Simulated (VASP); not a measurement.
Given:

```xyz
2
Lattice="0.0000 2.9780 2.9780 2.9780 0.0000 2.9780 2.9780 2.9780 0.0000" Properties=species:S:1:pos:R:3 pbc="T T T"
In     0.0000     0.0000     0.0000
P      1.4890     1.4890     1.4890
```

All values below come from PBE GGA, VASP's PBE PAW potentials (set 64) (plane waves; VASP). Run with 480 eV cut-off, 8×8×8 Γ-centred mesh, Gaussian smearing of 0.050 eV, potentials In_d P.

Unless said otherwise, spin-orbit coupling is left out, though it shifts the bands of the heavy elements here.

Each row applies one change to this cell, which was relaxed at other settings and keeps the small stress of the first row; at a fixed cut-off the stress holds a Pulay part, so it need not integrate to ΔE exactly. The atoms keep their fractional coordinates in every row. Under shear they would shift if relaxed, so the shear rows give the clamped-ion response, which is stiffer than the relaxed one. Stress is in GPa, positive when the cell is compressed; gaps are those on the k-mesh, and 0.00 means metallic.

```csv
change,ΔE (meV/atom),σxx,σyy,σzz,"largest shear component, with its sign (GPa)",gap (eV)
none,0.0,0.07,0.07,0.07,0.00,0.45
uniaxial strain of +3.0 % along z,5.9,-1.16,-1.16,-2.46,0.00,0.24
biaxial strain of +4.0 % in the yz plane,30.5,-2.80,-4.30,-4.30,0.00,0.09
shear strain γ_xz = +2.0 %,2.0,0.11,0.10,0.11,-1.22,0.42
shear strain γ_xz = +0.5 %,0.1,0.07,0.07,0.07,-0.31,0.44
```

Failed runs are left out, and for metals the shear rows, which the mesh's noise covers.

The compound is InP in the zinc blende structure.
